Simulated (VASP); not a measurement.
VASP runs on SnC (a trial cell in the CsCl structure, space group Pm-3m) share one base input (PBE GGA, plane waves, VASP's PBE PAW potentials (set 64)) and change the settings named in each case.

**POSCAR**
```
SnC
1
    3.0793470000     0.0000000000     0.0000000000
    0.0000000000     3.0793470000     0.0000000000
    0.0000000000     0.0000000000     3.0793470000
Sn C
1 1
Direct
  0.0000000000   0.0000000000   0.0000000000
  0.5000000000   0.5000000000   0.5000000000
```

**INCAR**
```
! general
SYSTEM  = SnC
PREC    = Accurate
ENCUT   = 520
LREAL   = .FALSE.
LASPH   = .TRUE.

! electronic loop
EDIFF   = 1E-6
NELM    = 100
ALGO    = Normal
LMAXMIX = 4

! smearing
ISMEAR  = 0
SIGMA   = 0.05

! functional
GGA     = PE

! ions
ISIF    = 2

! output
LWAVE   = .FALSE.
LCHARG  = .FALSE.
```

KPOINTS:
```
Automatic mesh
0
Gamma
8 8 8
0 0 0
```

POTCAR, in this order: Sn_d C (PBE.64 set). Program: vasp_std.

```csv
change,E(σ→0) (eV/atom),pressure (GPa),−TS (eV),electronic steps
base run,-4.4389,3.08,-0.0010,11
NBANDS = 10,-4.4351,3.16,-0.0005,13
NBANDS = 11,-4.4366,3.19,-0.0010,11
NBANDS = 17,-4.4389,3.13,-0.0010,12
NBANDS = 26,-4.4389,3.14,-0.0010,12
```

The structure was generated: SnC was put into the CsCl type (Pm-3m), which need not be its known phase. The cell was not relaxed at this level. VASP warns that more bands are needed when the highest band is occupied. Here 10 and 11 bands are too few: their energies lie above those of the base run and of 17 and 26 bands, which agree.
